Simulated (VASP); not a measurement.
Here is a VASP 6.6.1 calculation.

INCAR

```
SYSTEM = Zr2Nb
  PREC = Accurate
  ENCUT = 600
  EDIFF = 1E-6
  ISMEAR = 0
  SIGMA = 0.1
  LREAL = .False.
  LASPH = .True.
  NELM = 100
  ALGO = Fast
  ISIF = 3
  LWAVE = .False.
  LCHARG = .False.
  GGA = PE
  IBRION = 2
  NSW = 100
  EDIFFG = -0.005
```

The input KPOINTS:

```
regular mesh
0
Gamma
  10 10 10
  0 0 0
```

POSCAR

```
Zr2Nb
1.0
    3.5261237227      0.0000000000      0.0000000000
    0.0000000000      3.5261237227      0.0000000000
    1.7630618614      1.7630618614      5.1328956526
Nb Zr
1 2
Direct
    0.0000000000      0.0000000000      0.0000000000
    0.6546598177      0.6546598177      0.6906803646
    0.3453401823      0.3453401823      0.3093196354
```

Potentials or basis: VASP PAW PBE potentials, release 64 (Nb_sv, Zr_sv).

Launch:

```bash
$ cat potpaw_PBE.64/Nb_sv/POTCAR potpaw_PBE.64/Zr_sv/POTCAR > POTCAR
$ mpirun -np 1 vasp_std > vasp.out
```

**Question.** Predict the relaxed cell.

**Answer.** a = 3.486 Å, b = 3.486 Å, c = 5.790 Å, α = 72.48°, β = 72.48°, γ = 90.00°.

**Question.** Predict the space group after relaxing (to 0.1 Å).

**Answer.** I4/mmm (No. 139).

**Question.** What does it give for the relaxed volume?

**Answer.** 21.22 Å³/atom.

The path:
```
step  energy change (eV)  largest force (eV/Å)  pressure (GPa)  volume (Å³)
   1              0.0000                0.0627           -0.10        63.82
   2             -0.0028                0.0286            0.04        63.70
   3             -0.0044                0.0163            0.19        63.55
   4             -0.0036                0.0872            0.54        63.25
   5             -0.0047                0.0530            0.32        63.45
   6             -0.0049                0.0610           -0.49        63.94
   7             -0.0051                0.0524           -0.13        63.72
   8             -0.0055                0.0146            0.00        63.68
   9             -0.0054                0.0164            0.11        63.65
  10             -0.0055                0.0044            0.04        63.66
  11             -0.0055                0.0015            0.03        63.67
```

The PBE cell relaxation behind this (3 atoms in its input) took 15 min (wall time) on one MPI rank of Intel Xeon 6975P-C (Granite Rapids). The host was shared with other jobs.
